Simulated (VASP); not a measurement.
Given:

```yaml
crystal:
  lattice:
    - [0.00000, 2.31000, 2.31000]
    - [2.31000, 0.00000, 2.31000]
    - [2.31000, 2.31000, 0.00000]
  atoms:
    - { symbol: Li, position: [0.25000, 0.25000, 0.25000] }
    - { symbol: Li, position: [0.75000, 0.75000, 0.75000] }
    - { symbol: O, position: [0.00000, 0.00000, 0.00000] }
```

Method: PBE GGA, VASP's PBE PAW potentials (set 64) (plane waves; VASP). Numerical set-up: 600 eV cut-off, 8×8×8 Γ-centred mesh, Gaussian smearing of 0.050 eV, potentials Li_sv O.

Each row applies one change to this cell, which was relaxed at other settings and keeps the small stress of the first row; at a fixed cut-off the stress holds a Pulay part, so it need not integrate to ΔE exactly. Stress is in GPa, positive when the cell is compressed; gaps are those on the k-mesh, and 0.00 means metallic.

```tsv
change	ΔE (meV/atom)	σxx	σyy	σzz	largest shear component, with its sign (GPa)	largest force (eV/Å)	gap (eV)
none	0.0	0.00	0.00	0.00	0.00	0.000	4.97
atom 3 (O) moved by 0.150 Å along z	19.3	1.52	1.52	0.55	0.00	0.768	4.91
isotropic strain of +0.5 %	0.0	-1.19	-1.19	-1.19	0.00	0.000	4.94
atom 3 (O) moved by 0.200 Å along y	34.2	2.70	0.96	2.70	0.00	1.014	4.87
isotropic strain of +1.0 %	0.9	-2.31	-2.31	-2.31	0.00	0.000	4.92
isotropic strain of +3.0 %	12.9	-6.10	-6.10	-6.10	0.00	0.000	4.65
uniaxial strain of +1.5 % along y	0.7	-0.27	-3.02	-0.27	0.00	0.000	4.91
isotropic strain of -4.0 %	38.1	12.79	12.79	12.79	0.00	0.000	5.20
isotropic strain of +2.0 %	5.4	-4.33	-4.33	-4.33	0.00	0.000	4.85
```

Failed runs are left out, and for metals the shear rows, which the mesh's noise covers.

The compound is Li2O in the antifluorite structure. The cell was not relaxed at this level.
